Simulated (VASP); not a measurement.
Output of a VASP run:

**OSZICAR**
```
       N       E                     dE             d eps       ncg     rms          rms(c)
DAV:   1    -0.225907210024E+03   -0.22591E+03   -0.67039E-05  2725   0.236E-02    0.162E-02
DAV:   2    -0.225907205220E+03    0.48034E-05   -0.43636E-05  2690   0.240E-02    0.485E-03
DAV:   3    -0.225907205112E+03    0.10809E-06   -0.33293E-06  2464   0.722E-03    0.187E-03
DAV:   4    -0.225907205105E+03    0.69522E-08   -0.79601E-07  1562   0.350E-03
   1 F= -.22590721E+03 E0= -.22590721E+03  d E =-.158400E-21
```

### OUTCAR
```
------------------------ aborting loop because EDIFF is reached ----------------------------------------
  FORCE on cell =-STRESS in cart. coord.  units (eV):
  Direction    XX          YY          ZZ          XY          YZ          ZX
  --------------------------------------------------------------------------------------
  Total      -13.7368320      4.6387242     -1.5169546      0.0000000      0.0000000      0.0000000
  in kB      -40.1907766     13.5718285     -4.4382566      0.0000000      0.0000000      0.0000000
  external PRESSURE =     -10.3524016 kB  Pullay stress =       0.0000000 kB
  volume of cell :      547.61
      direct lattice vectors                 reciprocal lattice vectors
     3.619262318  0.000000000  0.000000000     0.276299398  0.000000000  0.000000000
     0.000000000  5.118409168  0.000000000     0.000000000  0.195373204  0.000000000
     0.000000000  0.000000000 29.560767794     0.000000000  0.000000000  0.033828621
 POSITION                                       TOTAL-FORCE (eV/Angst)
 -----------------------------------------------------------------------------------
      0.00000      0.00000      8.67874         0.000000      0.000000     -0.001281
      1.80963      2.55920     10.01442         0.000000      0.000000     -0.020912
      0.00000      0.00000     12.18679         0.000000      0.000000     -0.018662
      1.80963      2.55920     13.77190         0.000000      0.000000      0.025383
      0.00000      0.00000     15.78887         0.000000      0.000000     -0.025383
      1.80963      2.55920     17.37398         0.000000      0.000000      0.018662
      0.00000      0.00000     19.54634         0.000000      0.000000      0.020912
      1.80963      2.55920     20.88203         0.000000      0.000000      0.001281
      1.80963      1.22971      8.39617         0.000000      0.007150     -0.013808
      0.00000      1.29567     10.24007        -0.000000     -0.010509     -0.011411
      0.00000      3.82273     10.24007         0.000000      0.010509     -0.011411
      1.80963      3.88870      8.39617         0.000000     -0.007150     -0.013808
      1.80963      1.27115     12.05999         0.000000      0.006040     -0.023199
      0.00000      1.28276     13.87905         0.000000      0.015568     -0.021485
      0.00000      3.83565     13.87905         0.000000     -0.015568     -0.021485
      1.80963      3.84725     12.05999         0.000000     -0.006040     -0.023199
      1.80963      1.27645     15.68172         0.000000     -0.015568      0.021485
      0.00000      1.28805     17.50078         0.000000     -0.006040      0.023199
      0.00000      3.83036     17.50078         0.000000      0.006040      0.023199
      1.80963      3.84196     15.68172         0.000000      0.015568      0.021485
      1.80963      1.26353     19.32070         0.000000      0.010509      0.011411
      0.00000      1.32950     21.16460         0.000000     -0.007150      0.013808
      0.00000      3.78891     21.16460         0.000000      0.007150      0.013808
      1.80963      3.85488     19.32070        -0.000000     -0.010509      0.011411
 -----------------------------------------------------------------------------------
    total drift:                                0.000000      0.000000      0.000000
  FREE ENERGIE OF THE ION-ELECTRON SYSTEM (eV)
  ---------------------------------------------------
  free  energy   TOTEN  =      -225.9072051054 eV

  energy  without entropy=     -225.9072051054  energy(sigma->0) =     -225.90720511

 total charge

# of ion       s       p       d       tot
------------------------------------------
    1        2.180   6.031   1.447   9.659
    2        2.167   6.041   1.337   9.546
    3        2.168   6.045   1.315   9.527
    4        2.167   6.046   1.303   9.515
    5        2.167   6.046   1.303   9.515
    6        2.168   6.045   1.315   9.527
    7        2.167   6.041   1.337   9.546
    8        2.180   6.031   1.447   9.659
    9        1.575   3.474   0.000   5.049
   10        1.577   3.538   0.000   5.116
   11        1.577   3.538   0.000   5.116
   12        1.575   3.474   0.000   5.049
   13        1.574   3.518   0.000   5.091
   14        1.574   3.533   0.000   5.107
   15        1.574   3.533   0.000   5.107
   16        1.574   3.518   0.000   5.091
   17        1.574   3.533   0.000   5.107
   18        1.574   3.518   0.000   5.091
   19        1.574   3.518   0.000   5.091
   20        1.574   3.533   0.000   5.107
...
```
(Selected blocks of OUTCAR.)

**POSCAR**
```
ZrO2(110) slab
1
    3.6192623179     0.0000000000     0.0000000000
    0.0000000000     5.1184091678     0.0000000000
    0.0000000000     0.0000000000    29.5607677942
Zr O
8 16
Direct
  0.0000000000   0.0000000000   0.2935896660
  0.5000000000   0.5000000000   0.3387741308
  0.0000000000   0.0000000000   0.4122622226
  0.5000000000   0.5000000000   0.4658842174
  0.0000000000   0.0000000000   0.5341157826
  0.5000000000   0.5000000000   0.5877377774
  0.0000000000   0.0000000000   0.6612258692
  0.5000000000   0.5000000000   0.7064103340
  0.5000000000   0.2402517997   0.2840309158
  0.0000000000   0.2531401596   0.3464074816
  0.0000000000   0.7468598404   0.3464074816
  0.5000000000   0.7597482003   0.2840309158
  0.5000000000   0.2483495076   0.4079727845
  0.0000000000   0.2506161826   0.4695090255
  0.0000000000   0.7493838174   0.4695090255
  0.5000000000   0.7516504924   0.4079727845
  0.5000000000   0.2493838174   0.5304909745
  0.0000000000   0.2516504924   0.5920272155
  0.0000000000   0.7483495076   0.5920272155
  0.5000000000   0.7506161826   0.5304909745
  0.5000000000   0.2468598404   0.6535925184
  0.0000000000   0.2597482003   0.7159690842
  0.0000000000   0.7402517997   0.7159690842
  0.5000000000   0.7531401596   0.6535925184
```

Problem. Write an INCAR and KPOINTS that could have produced this output.

Solution. Several could match; the one computed here: the input of the run itself, PBE GGA, plane waves, VASP's PBE PAW potentials (set 64).

**INCAR**
```
ALGO=Normal
DIPOL=0.5 0.5 0.5
EDIFF=1E-6
ENCUT=450
GGA=PE
IDIPOL=3
ISMEAR=0
LASPH=.TRUE.
LCHARG=.FALSE.
LDIPOL=.TRUE.
LMAXMIX=4
LORBIT=11
LREAL=Auto
LVHAR=.TRUE.
LWAVE=.FALSE.
NELM=100
NELMIN=4
PREC=Normal
SIGMA=0.05
SYSTEM=ZrO2(110) slab
```

**KPOINTS**
```
Automatic
0
G
 6 4 1
0 0 0
```

POTCAR, in this order: Zr_sv O (PBE.64 set). Program: vasp_std. Read from the step before: WAVECAR.

At this cut-off the stress carries a Pulay error, which pulls relaxed volumes low.

The cell is a thin slab with vacuum, built from ZrO2 (fluorite, the high-temperature cubic form, which is unstable at 0 K; the monoclinic form is the stable one): (110) face.
